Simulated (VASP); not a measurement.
All values below come from PBE GGA, VASP's PBE PAW potentials (set 64) (plane waves; VASP 6.6.1).

VASP ran on this input.

File POSCAR:
```
Ge(100) with 2 NH2
8.145870
  1.0000000000   0.0000000000   0.0000000000
  0.0000000000   1.0000000000   0.0000000000
  0.0000000000   0.0000000000   3.4679659754
Ge H N
32 12 2
Direct
  0.0000061373   0.9999815628   0.2999138482
  0.2500115594   0.0000240909   0.3507263289
  0.2499690850   0.2498956507   0.4017643503
  0.0000115795   0.2501078901   0.4527270511
  0.9999794898   0.0000677787   0.5036782494
  0.2497062860   0.9999058963   0.5547757238
  0.2495201551   0.2500376997   0.6058436571
  0.0001560023   0.3381204352   0.6561434338
  0.0000053740   0.5000123574   0.2999109172
  0.2500300522   0.4999838811   0.3507380246
  0.2499986466   0.7500700638   0.4017528718
  0.9999981444   0.7499364961   0.4527436950
  0.0000081446   0.4996986722   0.5036790657
  0.2500514738   0.5003800573   0.5546033173
  0.2507608597   0.7491453828   0.6059454208
  0.9996878511   0.6618741932   0.6560949909
  0.4999992897   0.9999740519   0.2999098078
  0.7499760935   0.0000254888   0.3507250670
  0.7500333465   0.2498938155   0.4017668619
  0.4999815980   0.2501522963   0.4527286290
  0.5000276767   0.0000120131   0.5037072905
  0.7502517329   0.9999064199   0.5547747118
  0.7504001813   0.2500291240   0.6057845291
  0.5000089275   0.3393034064   0.6460076708
  0.4999960925   0.5000181947   0.2999082545
  0.7499674350   0.4999826238   0.3507368642
  0.7500141625   0.7500774561   0.4017560761
  0.4999682047   0.7498763482   0.4527443429
  0.5000170650   0.4999439472   0.5037221237
  0.7498589528   0.5003917959   0.5546089203
  0.7492924374   0.7492005829   0.6059202668
  0.5000066153   0.6619202868   0.6671269620
  0.9999960913   0.1475119893   0.2654844815
  0.9999982477   0.8524917971   0.2654825111
  0.9999981187   0.6475140579   0.2654875261
  0.9999976530   0.3524843060   0.2654884243
  0.4999991184   0.1475125526   0.2654811344
  0.5000015362   0.8524913431   0.2654807250
  0.5000011833   0.6475131416   0.2654856484
  0.5000016569   0.3524839604   0.2654870629
  0.9102302248   0.3039539788   0.7363155217
  0.9900265049   0.1395345878   0.7337640785
  0.9200485845   0.8222989955   0.7340019724
  0.9870252986   0.6434861600   0.7384969950
  0.0078701471   0.2524941921   0.7167633958
  0.0012309826   0.7587099784   0.7144261991
```

**KPOINTS**
```
Automatic mesh
0
Gamma
4 4 1
0 0 0
```

**INCAR**
```
SYSTEM = Ge(100) with 2 NH2
PREC = Normal; ENCUT = 450; LREAL = Auto
LASPH = .True.; SYMPREC = 1E-4
EDIFF = 1E-6; NELM = 100; NELMIN = 4
ALGO = Normal; LMAXMIX = 4
ISMEAR = 0; SIGMA = 0.05
GGA = PE
LWAVE = .False.; LCHARG = .False.; LORBIT = 11
LVHAR = .True.
DIPOL = 0.5 0.5 0.5
LDIPOL = .True.; IDIPOL = 3
```

POTCAR, in this order: Ge H N (PBE.64 set). Program: vasp_std. Read from the step before: WAVECAR.

The resulting files:

### OSZICAR
```
       N       E                     dE             d eps       ncg     rms          rms(c)
DAV:   1    -0.195479162439E+03   -0.19548E+03   -0.10088E-05  2060   0.145E-02    0.330E-03
DAV:   2    -0.195479161606E+03    0.83353E-06   -0.22156E-05  2288   0.230E-02    0.289E-03
DAV:   3    -0.195479159928E+03    0.16779E-05   -0.46823E-06  1920   0.103E-02    0.473E-04
DAV:   4    -0.195479159958E+03   -0.30176E-07   -0.53981E-07  1448   0.146E-03
   1 F= -.19547916E+03 E0= -.19547531E+03  d E =-.770623E-02
```

OUTCAR:
```
------------------------ aborting loop because EDIFF is reached ----------------------------------------
  FORCE on cell =-STRESS in cart. coord.  units (eV):
  Direction    XX          YY          ZZ          XY          YZ          ZX
  --------------------------------------------------------------------------------------
  Total       -2.1373312      3.9890313     -0.9671453     -1.4323901      4.9096115      2.2485680
  in kB       -1.8268175      3.4095006     -0.8266375     -1.2242909      4.1963379      1.9218936
  external PRESSURE =       0.2520152 kB  Pullay stress =       0.0000000 kB
  volume of cell :     1874.51
      direct lattice vectors                 reciprocal lattice vectors
     8.145870000  0.000000000  0.000000000     0.122761596  0.000000000  0.000000000
     0.000000000  8.145870000  0.000000000     0.000000000  0.122761596  0.000000000
     0.000000000  0.000000000 28.249600000     0.000000000  0.000000000  0.035398731
 POSITION                                       TOTAL-FORCE (eV/Angst)
 -----------------------------------------------------------------------------------
      0.00005      8.14572      8.47245         0.004119     -0.014713      0.191610
      2.03656      0.00020      9.90788         0.006000      0.021696     -0.171357
      2.03622      2.03562     11.34968        -0.019060     -0.079816     -0.053090
      0.00009      2.03735     12.78936         0.011620      0.081112     -0.086606
      8.14570      0.00055     14.22871        -0.019176      0.056216     -0.125814
      2.03407      8.14510     15.67219        -0.224385     -0.102821      0.260952
      2.03256      2.03677     17.11484        -0.351830      0.033064      0.424093
      0.00127      2.75429     18.53579         0.086390     -0.371152     -1.266135
      0.00004      4.07304      8.47236         0.003676      0.010668      0.187745
      2.03671      4.07280      9.90821         0.021059     -0.015683     -0.131895
      2.03646      6.10997     11.34936         0.001066      0.055898     -0.080026
      8.14585      6.10889     12.78983        -0.002783     -0.055896     -0.024857
      0.00007      4.07048     14.22873         0.003130     -0.255578     -0.132739
      2.03689      4.07603     15.66732         0.058237      0.287383     -0.267235
      2.04267      6.10244     17.11772         0.638039     -0.710590      0.757557
      8.14333      5.39154     18.53442        -0.408558      0.089272     -1.941956
      4.07293      8.14566      8.47233        -0.001182     -0.019493      0.180655
      6.10921      0.00021      9.90784        -0.015782      0.021507     -0.174825
      6.10967      2.03560     11.34975         0.020004     -0.080501     -0.043972
      4.07279      2.03771     12.78940        -0.020876      0.125001     -0.070422
      4.07316      0.00010     14.22953         0.019815      0.021361     -0.029703
      6.11145      8.14511     15.67216         0.190508     -0.128056      0.251356
      6.11266      2.03670     17.11317         0.284350      0.019125      0.291107
      4.07301      2.76392     18.24946         0.001719      0.789930     -0.116065
      4.07290      4.07308      8.47229        -0.003477      0.013304      0.179533
      6.10914      4.07279      9.90818        -0.022487     -0.014837     -0.134770
      6.10952      6.11003     11.34945         0.005411      0.062059     -0.070758
      4.07268      6.10840     12.78985        -0.019906     -0.102827     -0.020727
      4.07307      4.07248     14.22995         0.009678     -0.053381     -0.027864
      6.10825      4.07613     15.66748        -0.129492      0.322265     -0.259934
      6.10364      6.10289     17.11701        -0.599914     -0.664998      0.641624
      4.07299      5.39192     18.84607         0.010791      0.287158     -0.402216
      8.14584      1.20161      7.49983        -0.003045      0.138553      0.008884
      8.14586      6.94429      7.49977        -0.001771     -0.136761      0.000452
      8.14585      5.27457      7.49992        -0.001855      0.143160      0.014356
      8.14585      2.87129      7.49994        -0.001597     -0.142348      0.018683
      4.07293      1.20162      7.49974        -0.001112      0.138612     -0.000240
      4.07295      6.94428      7.49972         0.001371     -0.137849     -0.005008
      4.07294      5.27456      7.49986         0.000909      0.142802      0.009201
      4.07295      2.87129      7.49990         0.001106     -0.142374      0.014985
      7.41462      2.47597     20.80062         0.746317      0.568155     -0.715725
      8.06463      1.13663     20.72854         0.943167     -0.034701     -1.622684
      7.49460      6.69834     20.73526        -0.951190      1.066474     -0.667313
      8.04018      5.24175     20.86224         0.974132      2.505559     -1.890503
      0.06411      2.05678     20.24828        -1.621756     -0.103279      3.039408
      0.01003      6.18035     20.18225         0.378624     -3.632682      4.062242
 -----------------------------------------------------------------------------------
    total drift:                                0.006209     -0.018571      0.416706
  FREE ENERGIE OF THE ION-ELECTRON SYSTEM (eV)
  ---------------------------------------------------
  free  energy   TOTEN  =      -195.4791599581 eV

  energy  without entropy=     -195.4714537290  energy(sigma->0) =     -195.47530684

 total charge

# of ion       s       p       d       tot
------------------------------------------
    1        1.102   1.362   0.081   2.545
    2        1.124   1.226   0.052   2.403
    3        1.131   1.210   0.055   2.395
    4        1.134   1.212   0.055   2.401
    5        1.138   1.202   0.055   2.395
    6        1.139   1.182   0.055   2.376
    7        1.143   1.196   0.052   2.392
    8        1.116   1.142   0.109   2.367
    9        1.102   1.361   0.081   2.544
   10        1.123   1.224   0.052   2.400
   11        1.132   1.208   0.055   2.394
   12        1.137   1.205   0.054   2.396
   13        1.145   1.199   0.056   2.400
   14        1.142   1.200   0.057   2.399
   15        1.156   1.127   0.044   2.327
   16        1.124   1.147   0.115   2.387
   17        1.103   1.361   0.081   2.545
   18        1.124   1.226   0.052   2.402
   19        1.131   1.209   0.055   2.395
   20        1.133   1.210   0.055   2.398
   21        1.138   1.197   0.054   2.389
   22        1.138   1.183   0.056   2.377
   23        1.148   1.197   0.052   2.397
   24        1.206   1.052   0.039   2.297
   25        1.103   1.362   0.081   2.545
   26        1.123   1.224   0.052   2.400
   27        1.132   1.208   0.055   2.394
   28        1.134   1.207   0.054   2.396
   29        1.135   1.207   0.055   2.397
   30        1.144   1.197   0.058   2.398
   31        1.153   1.138   0.043   2.334
   32        1.272   0.877   0.023   2.173
   33        0.539   0.014   0.000   0.553
   34        0.540   0.014   0.000   0.553
   35        0.539   0.014   0.000   0.552
   36        0.539   0.014   0.000   0.552
   37        0.540   0.014   0.000   0.553
   38        0.540   0.014   0.000   0.553
...
```
(Selected blocks of OUTCAR.)

This is a single-point run: the SCF cycle converged, but the atoms were held at an unrelaxed geometry, with forces of up to 5.5 eV/Å on the NH2 groups. The energy is therefore not that of the relaxed surface.

The cell is a thin slab with vacuum, built from Ge (diamond).
